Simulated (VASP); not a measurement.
VASP runs on Al (fcc) share one base input (PBE GGA, plane waves, VASP's PBE PAW potentials (set 64)) and change the settings named in each case.

POSCAR:
```
Al
1
    0.0000000000     1.9721340000     2.0207880000
    2.0653990000     0.0000000000     2.0207880000
    2.0653990000     1.9721340000     0.0000000000
Al
1
Direct
  0.0000000000   0.0000000000   0.0000000000
```

### INCAR
```
SYSTEM = Al
PREC = Accurate; ENCUT = 400; LREAL = .FALSE.
LASPH = .TRUE.
EDIFF = 1E-6; NELM = 100; ALGO = Normal
ISMEAR = 1; SIGMA = 0.1
GGA = PE
ISIF = 2
LWAVE = .FALSE.; LCHARG = .FALSE.
```

### KPOINTS
```
kpoints
0
Gamma
  14 14 14
```

POTCAR, in this order: Al (PBE.64 set). Program: vasp_std.

```csv
change,E(σ→0) (eV/atom),pressure (GPa),−TS (eV)
base run,-3.7359,0.13,0.0001
IVDW = 13,-4.0804,-3.09,0.0001
"GGA removed, LMIXTAU = .TRUE., METAGGA = SCAN",-7.7317,-1.65,-0.0001
GGA = AM,-4.0062,-1.89,0.0001
IVDW = 12,-4.0730,-3.28,0.0001
"AGGAC = 0.0, GGA = BO, LUSE_VDW = .TRUE., PARAM1 = 0.1833333333, PARAM2 = 0.22",-2.2435,0.89,0.0001
GGA = PS,-4.0810,-1.30,0.0001
```
 Energies of different potentials or functionals have different zeros.

Left out are runs that ran out of time, are held back, or changed the cell or the kind of run, fixed moments of cells without a moment, rows past the twelfth, gaps on odd meshes, pressures of charged cells and columns that move by less than the noise.

The compound is Al in the fcc structure. The cell was not relaxed at this level, it is distorted from the ideal structure.
